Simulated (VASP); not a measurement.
Level of theory: PBEsol GGA, VASP's PBE PAW potentials (set 64) (plane waves; VASP 6.6.1).

The input files of a VASP run:

POSCAR:
```
GeS2
1
    5.9022027957     0.0000000000     0.3480296728
    0.0000000000     5.6037655642     0.0000000000
   -0.7422456569     0.0000000000     6.7796607846
Ge S
4 8
Direct
  0.2468585249   0.9581810583   0.1200010446
  0.7531414751   0.4581810583   0.3799989554
  0.7531414751   0.0418189417   0.8799989554
  0.2468585249   0.5418189417   0.6200010446
  0.0885292488   0.2548973660   0.4003619427
  0.9114707512   0.7548973660   0.0996380573
  0.9114707512   0.7451026340   0.5996380573
  0.0885292488   0.2451026340   0.9003619427
  0.4502879628   0.7556855436   0.3922988987
  0.5497120372   0.2556855436   0.1077011013
  0.5497120372   0.2443144564   0.6077011013
  0.4502879628   0.7443144564   0.8922988987
```

**INCAR**
```
# general
SYSTEM  = GeS2
PREC    = Accurate
ENCUT   = 400
LREAL   = .False.
LASPH   = .True.

# electronic loop
EDIFF   = 1E-6
NELM    = 100
ALGO    = Normal
LMAXMIX = 4

# smearing
ISMEAR  = 0
SIGMA   = 0.05

# functional
GGA     = PS

# ions
IBRION  = 2
NSW     = 60
ISIF    = 3
EDIFFG  = -0.02

# output
LWAVE   = .False.
LCHARG  = .False.
```

File KPOINTS:
```
Automatic mesh
0
Gamma
4 4 3
0 0 0
```

POTCAR, in this order: Ge_d S (PBE.64 set). Program: vasp_std.

The run wrote:

**OUTCAR**
```
 ion  position               nearest neighbor table
   1  0.247  0.958  0.120-   6 2.29  12 2.34   8 2.36   9 2.44  10 2.45   5 2.73
   2  0.753  0.458  0.380-   5 2.29  11 2.34   7 2.36  10 2.44   9 2.45   6 2.73
   3  0.753  0.042  0.880-   8 2.29  10 2.34   6 2.36  11 2.44  12 2.45   7 2.73
   4  0.247  0.542  0.620-   7 2.29   9 2.34   5 2.36  12 2.44  11 2.45   8 2.73
   5  0.089  0.255  0.400-   2 2.29   4 2.36   1 2.73
   6  0.911  0.755  0.100-   1 2.29   3 2.36   2 2.73
   7  0.911  0.745  0.600-   4 2.29   2 2.36   3 2.73
   8  0.089  0.245  0.900-   3 2.29   1 2.36   4 2.73
   9  0.450  0.756  0.392-   4 2.34   1 2.44   2 2.45
  10  0.550  0.256  0.108-   3 2.34   2 2.44   1 2.45
  11  0.550  0.244  0.608-   2 2.34   3 2.44   4 2.45
  12  0.450  0.744  0.892-   1 2.34   4 2.44   3 2.45
  LATTYP: Found a simple monoclinic cell.
 ALAT       =     5.9124548620
 B/A-ratio  =     0.9477899950
 C/A-ratio  =     1.1535260569
 COS(beta)  =    -0.0501280550
 Subroutine PRICEL returns:
 Original cell was already a primitive cell.
 Subroutine GETGRP returns: Found  4 space group operations
The static configuration has the point symmetry S_2 .
 The point group associated with its full space group is C_2h.
The dynamic configuration has the point symmetry S_2 .
 Subroutine INISYM returns: Found  4 space group operations
...
```

File OSZICAR:
```
...
DAV:   4    -0.583011381581E+02    0.25346E-03   -0.50690E-04  3680   0.146E-01    0.265E-02
DAV:   5    -0.583011560274E+02   -0.17869E-04   -0.21809E-04  2870   0.905E-02    0.180E-02
DAV:   6    -0.583011559171E+02    0.11037E-06   -0.88873E-06  3208   0.174E-02
  51 F= -.58301156E+02 E0= -.58301156E+02  d E =-.358274E-02
       N       E                     dE             d eps       ncg     rms          rms(c)
DAV:   1    -0.583092375651E+02   -0.80815E-02   -0.25023E+00  2604   0.564E+00    0.104E+00
DAV:   2    -0.583149144233E+02   -0.56769E-02   -0.17202E-01  3324   0.249E+00    0.571E-01
DAV:   3    -0.583111791979E+02    0.37352E-02   -0.55498E-03  3576   0.440E-01    0.396E-01
DAV:   4    -0.583088576805E+02    0.23215E-02   -0.45860E-03  3668   0.419E-01    0.814E-02
DAV:   5    -0.583089858533E+02   -0.12817E-03   -0.16470E-03  2920   0.229E-01    0.557E-02
DAV:   6    -0.583089858960E+02   -0.42623E-07   -0.80974E-05  3640   0.501E-02    0.388E-02
DAV:   7    -0.583089822373E+02    0.36586E-05   -0.32909E-05  3008   0.233E-02    0.607E-03
DAV:   8    -0.583089826761E+02   -0.43877E-06   -0.73193E-06  2594   0.143E-02
  52 F= -.58308983E+02 E0= -.58308983E+02  d E =-.114095E-01
       N       E                     dE             d eps       ncg     rms          rms(c)
DAV:   1    -0.583119248508E+02   -0.29426E-02   -0.99941E+00  2610   0.113E+01    0.215E+00
DAV:   2    -0.583352162749E+02   -0.23291E-01   -0.69368E-01  3306   0.477E+00    0.116E+00
DAV:   3    -0.583203574017E+02    0.14859E-01   -0.21326E-02  3600   0.825E-01    0.818E-01
DAV:   4    -0.583108085548E+02    0.95488E-02   -0.18292E-02  3752   0.856E-01    0.166E-01
DAV:   5    -0.583112585021E+02   -0.44995E-03   -0.60222E-03  2888   0.438E-01    0.113E-01
DAV:   6    -0.583112549028E+02    0.35994E-05   -0.31606E-04  3352   0.102E-01    0.818E-02
DAV:   7    -0.583112399480E+02    0.14955E-04   -0.14109E-04  3416   0.469E-02    0.151E-02
DAV:   8    -0.583112416875E+02   -0.17396E-05   -0.30543E-05  2624   0.296E-02    0.117E-02
DAV:   9    -0.583112420284E+02   -0.34086E-06   -0.15367E-06  1848   0.102E-02
  53 F= -.58311242E+02 E0= -.58311242E+02  d E =-.136688E-01
       N       E                     dE             d eps       ncg     rms          rms(c)
DAV:   1    -0.583126586878E+02   -0.14170E-02   -0.13798E+00  2610   0.417E+00    0.763E-01
DAV:   2    -0.583157298539E+02   -0.30712E-02   -0.94863E-02  3346   0.193E+00    0.415E-01
DAV:   3    -0.583136317852E+02    0.20981E-02   -0.32987E-03  3544   0.351E-01    0.281E-01
DAV:   4    -0.583123920668E+02    0.12397E-02   -0.25557E-03  3624   0.334E-01    0.577E-02
DAV:   5    -0.583124768570E+02   -0.84790E-04   -0.10379E-03  2884   0.195E-01    0.390E-02
DAV:   6    -0.583124763462E+02    0.51076E-06   -0.49477E-05  3568   0.455E-02    0.254E-02
DAV:   7    -0.583124750350E+02    0.13112E-05   -0.15596E-05  3454   0.190E-02    0.500E-03
DAV:   8    -0.583124753609E+02   -0.32582E-06   -0.27865E-06  2256   0.927E-03
  54 F= -.58312475E+02 E0= -.58312475E+02  d E =-.149022E-01
       N       E                     dE             d eps       ncg     rms          rms(c)
DAV:   1    -0.583145485102E+02   -0.20735E-02   -0.95540E-01  2604   0.322E+00    0.616E-01
DAV:   2    -0.583178938872E+02   -0.33454E-02   -0.64636E-02  3320   0.148E+00    0.308E-01
DAV:   3    -0.583168485472E+02    0.10453E-02   -0.18359E-03  3474   0.251E-01    0.215E-01
DAV:   4    -0.583161993369E+02    0.64921E-03   -0.14176E-03  3432   0.233E-01    0.509E-02
DAV:   5    -0.583162391984E+02   -0.39861E-04   -0.55611E-04  2912   0.134E-01    0.350E-02
DAV:   6    -0.583162395098E+02   -0.31137E-06   -0.24888E-05  3784   0.268E-02    0.234E-02
DAV:   7    -0.583162381244E+02    0.13854E-05   -0.13362E-05  2802   0.154E-02    0.331E-03
DAV:   8    -0.583162383319E+02   -0.20751E-06   -0.27664E-06  2224   0.877E-03
  55 F= -.58316238E+02 E0= -.58316238E+02  d E =-.376297E-02
       N       E                     dE             d eps       ncg     rms          rms(c)
DAV:   1    -0.583152819746E+02    0.95615E-03   -0.14740E+00  2604   0.400E+00    0.764E-01
DAV:   2    -0.583204034760E+02   -0.51215E-02   -0.99414E-02  3272   0.183E+00    0.386E-01
DAV:   3    -0.583188135299E+02    0.15899E-02   -0.29219E-03  3474   0.320E-01    0.269E-01
DAV:   4    -0.583177980009E+02    0.10155E-02   -0.22709E-03  3564   0.287E-01    0.634E-02
DAV:   5    -0.583178576399E+02   -0.59639E-04   -0.84186E-04  2880   0.165E-01    0.431E-02
DAV:   6    -0.583178571428E+02    0.49702E-06   -0.37265E-05  3816   0.327E-02    0.290E-02
DAV:   7    -0.583178549484E+02    0.21945E-05   -0.22110E-05  2964   0.200E-02    0.423E-03
DAV:   8    -0.583178552838E+02   -0.33545E-06   -0.46513E-06  2560   0.109E-02
  56 F= -.58317855E+02 E0= -.58317855E+02  d E =-.537992E-02
       N       E                     dE             d eps       ncg     rms          rms(c)
DAV:   1    -0.583200126291E+02   -0.21577E-02   -0.21940E-01  2744   0.207E+00    0.315E-01
DAV:   2    -0.583199270615E+02    0.85568E-04   -0.13278E-02  3464   0.847E-01    0.175E-01
DAV:   3    -0.583194725142E+02    0.45455E-03   -0.77358E-04  3686   0.166E-01    0.103E-01
DAV:   4    -0.583193008493E+02    0.17166E-03   -0.34734E-04  3760   0.118E-01    0.216E-02
DAV:   5    -0.583193138520E+02   -0.13003E-04   -0.16873E-04  2920   0.941E-02    0.166E-02
DAV:   6    -0.583193137567E+02    0.95306E-07   -0.48652E-06  2896   0.143E-02
  57 F= -.58319314E+02 E0= -.58319314E+02  d E =-.145847E-02
       N       E                     dE             d eps       ncg     rms          rms(c)
DAV:   1    -0.583221631932E+02   -0.28493E-02   -0.47102E-01  2732   0.304E+00    0.464E-01
DAV:   2    -0.583220003794E+02    0.16281E-03   -0.28693E-02  3512   0.124E+00    0.255E-01
DAV:   3    -0.583210233609E+02    0.97702E-03   -0.16481E-03  3682   0.242E-01    0.151E-01
DAV:   4    -0.583206567059E+02    0.36666E-03   -0.74579E-04  3808   0.167E-01    0.319E-02
DAV:   5    -0.583206836329E+02   -0.26927E-04   -0.34544E-04  2926   0.132E-01    0.246E-02
DAV:   6    -0.583206836823E+02   -0.49418E-07   -0.10869E-05  3544   0.183E-02    0.131E-02
DAV:   7    -0.583206834909E+02    0.19137E-06   -0.16721E-06  1784   0.812E-03
  58 F= -.58320683E+02 E0= -.58320683E+02  d E =-.282821E-02
       N       E                     dE             d eps       ncg     rms          rms(c)
DAV:   1    -0.583265009011E+02   -0.58172E-02   -0.18842E+00  2754   0.611E+00    0.928E-01
DAV:   2    -0.583258879588E+02    0.61294E-03   -0.11475E-01  3504   0.237E+00    0.508E-01
DAV:   3    -0.583219890769E+02    0.38989E-02   -0.62684E-03  3742   0.485E-01    0.302E-01
DAV:   4    -0.583205235985E+02    0.14655E-02   -0.29323E-03  3800   0.331E-01    0.618E-02
DAV:   5    -0.583206257458E+02   -0.10215E-03   -0.12942E-03  2964   0.255E-01    0.482E-02
DAV:   6    -0.583206265890E+02   -0.84327E-06   -0.42430E-05  3928   0.324E-02    0.262E-02
DAV:   7    -0.583206270626E+02   -0.47352E-06   -0.70240E-06  2748   0.135E-02
  59 F= -.58320627E+02 E0= -.58320627E+02  d E =-.277178E-02
       N       E                     dE             d eps       ncg     rms          rms(c)
DAV:   1    -0.583226263890E+02   -0.19998E-02   -0.46994E-01  2746   0.299E+00    0.464E-01
DAV:   2    -0.583224153582E+02    0.21103E-03   -0.28165E-02  3506   0.124E+00    0.254E-01
DAV:   3    -0.583214380869E+02    0.97727E-03   -0.17621E-03  3628   0.253E-01    0.150E-01
DAV:   4    -0.583210892246E+02    0.34886E-03   -0.76248E-04  3696   0.177E-01    0.330E-02
DAV:   5    -0.583211193452E+02   -0.30121E-04   -0.35122E-04  2890   0.132E-01    0.245E-02
DAV:   6    -0.583211199920E+02   -0.64687E-06   -0.12598E-05  3456   0.262E-02    0.122E-02
DAV:   7    -0.583211209463E+02   -0.95425E-06   -0.24037E-06  1976   0.108E-02
  60 F= -.58321121E+02 E0= -.58321121E+02  d E =-.326566E-02
```

### OUTCAR
```
------------------------ aborting loop because EDIFF is reached ----------------------------------------
  FORCE on cell =-STRESS in cart. coord.  units (eV):
  Direction    XX          YY          ZZ          XY          YZ          ZX
  --------------------------------------------------------------------------------------
  Total        0.1732294      0.6956595      0.3596033      0.0000000      0.0000000      0.0941121
  in kB        0.9188706      3.6900273      1.9074648      0.0000000      0.0000000      0.4992044
  external PRESSURE =       2.1721209 kB  Pullay stress =       0.0000000 kB
  volume of cell :      302.05
      direct lattice vectors                 reciprocal lattice vectors
     5.857610422  0.000000000  0.389799563     0.169855197  0.000000000  0.012966736
     0.000000000  6.369479335  0.000000000     0.000000000  0.156998704  0.000000000
    -0.614899998  0.000000000  8.054761002    -0.008219919  0.000000000  0.123522668
  FREE ENERGIE OF THE ION-ELECTRON SYSTEM (eV)
  ---------------------------------------------------
  free  energy   TOTEN  =       -58.3211209463 eV

  energy  without entropy=      -58.3211209463  energy(sigma->0) =      -58.32112095
```
(Selected blocks of OUTCAR.)

CONTCAR:
```
GeS2
   1.00000000000000
     5.8576104218141412    0.0000000000000000    0.3897995631915604
     0.0000000000000000    6.3694793346823797    0.0000000000000000
    -0.6148999984222294    0.0000000000000000    8.0547610024616763
  Ge              S
     4     8
Direct
     0.2503372776260521    0.9991330218056946    0.9998524172139506
     0.7496627223739483    0.4991330218056944    0.5001475827860493
     0.7496627223739483    0.0008669781943055    0.0001475827860494
     0.2503372776260521    0.5008669781943055    0.4998524172139508
     0.9987213151016016    0.3030514112958776    0.3619846811904711
     0.0012786848983989    0.8030514112958772    0.1380153188095287
     0.0012786848983989    0.6969485887041228    0.6380153188095291
     0.9987213151016016    0.1969485887041223    0.8619846811904709
     0.4992981542934339    0.6935874019100157    0.3584034159072951
     0.5007018457065662    0.1935874019100155    0.1415965840927049
     0.5007018457065664    0.3064125980899843    0.6415965840927048
     0.4992981542934339    0.8064125980899843    0.8584034159072952
```

**stdout**
```
...
DAV:   2    -0.583199270615E+02    0.85568E-04   -0.13278E-02  3464   0.847E-01    0.175E-01
DAV:   3    -0.583194725142E+02    0.45455E-03   -0.77358E-04  3686   0.166E-01    0.103E-01
DAV:   4    -0.583193008493E+02    0.17166E-03   -0.34734E-04  3760   0.118E-01    0.216E-02
DAV:   5    -0.583193138520E+02   -0.13003E-04   -0.16873E-04  2920   0.941E-02    0.166E-02
DAV:   6    -0.583193137567E+02    0.95306E-07   -0.48652E-06  2896   0.143E-02
  57 F= -.58319314E+02 E0= -.58319314E+02  d E =-.145847E-02
 trial-energy change:   -0.001458  1 .order   -0.001435   -0.001672   -0.001198
 bond charge predicted
       N       E                     dE             d eps       ncg     rms          rms(c)
DAV:   1    -0.583221631932E+02   -0.28493E-02   -0.47102E-01  2732   0.304E+00    0.464E-01
DAV:   2    -0.583220003794E+02    0.16281E-03   -0.28693E-02  3512   0.124E+00    0.255E-01
DAV:   3    -0.583210233609E+02    0.97702E-03   -0.16481E-03  3682   0.242E-01    0.151E-01
DAV:   4    -0.583206567059E+02    0.36666E-03   -0.74579E-04  3808   0.167E-01    0.319E-02
DAV:   5    -0.583206836329E+02   -0.26927E-04   -0.34544E-04  2926   0.132E-01    0.246E-02
DAV:   6    -0.583206836823E+02   -0.49418E-07   -0.10869E-05  3544   0.183E-02    0.131E-02
DAV:   7    -0.583206834909E+02    0.19137E-06   -0.16721E-06  1784   0.812E-03
  58 F= -.58320683E+02 E0= -.58320683E+02  d E =-.282821E-02
 ZBRENT: increasing intervall
 bond charge predicted
       N       E                     dE             d eps       ncg     rms          rms(c)
DAV:   1    -0.583265009011E+02   -0.58172E-02   -0.18842E+00  2754   0.611E+00    0.928E-01
DAV:   2    -0.583258879588E+02    0.61294E-03   -0.11475E-01  3504   0.237E+00    0.508E-01
DAV:   3    -0.583219890769E+02    0.38989E-02   -0.62684E-03  3742   0.485E-01    0.302E-01
DAV:   4    -0.583205235985E+02    0.14655E-02   -0.29323E-03  3800   0.331E-01    0.618E-02
DAV:   5    -0.583206257458E+02   -0.10215E-03   -0.12942E-03  2964   0.255E-01    0.482E-02
DAV:   6    -0.583206265890E+02   -0.84327E-06   -0.42430E-05  3928   0.324E-02    0.262E-02
DAV:   7    -0.583206270626E+02   -0.47352E-06   -0.70240E-06  2748   0.135E-02
  59 F= -.58320627E+02 E0= -.58320627E+02  d E =-.277178E-02
 ZBRENT: bracketing found
 ZBRENT: interpolating
 bond charge predicted
       N       E                     dE             d eps       ncg     rms          rms(c)
DAV:   1    -0.583226263890E+02   -0.19998E-02   -0.46994E-01  2746   0.299E+00    0.464E-01
DAV:   2    -0.583224153582E+02    0.21103E-03   -0.28165E-02  3506   0.124E+00    0.254E-01
DAV:   3    -0.583214380869E+02    0.97727E-03   -0.17621E-03  3628   0.253E-01    0.150E-01
DAV:   4    -0.583210892246E+02    0.34886E-03   -0.76248E-04  3696   0.177E-01    0.330E-02
DAV:   5    -0.583211193452E+02   -0.30121E-04   -0.35122E-04  2890   0.132E-01    0.245E-02
DAV:   6    -0.583211199920E+02   -0.64687E-06   -0.12598E-05  3456   0.262E-02    0.122E-02
DAV:   7    -0.583211209463E+02   -0.95425E-06   -0.24037E-06  1976   0.108E-02
  60 F= -.58321121E+02 E0= -.58321121E+02  d E =-.326566E-02
```

The run did not converge; its last values are not results.

The run did not end as a converged relaxation. Energy and stress use the plane-wave basis of the starting cell.

The structure was generated: GeS2 was put into the baddeleyite type (P2_1/c), which need not be its known phase. This run relaxes it. Symmetry was kept, so distortions that lower it aren't found. The start is the result of an earlier pass.
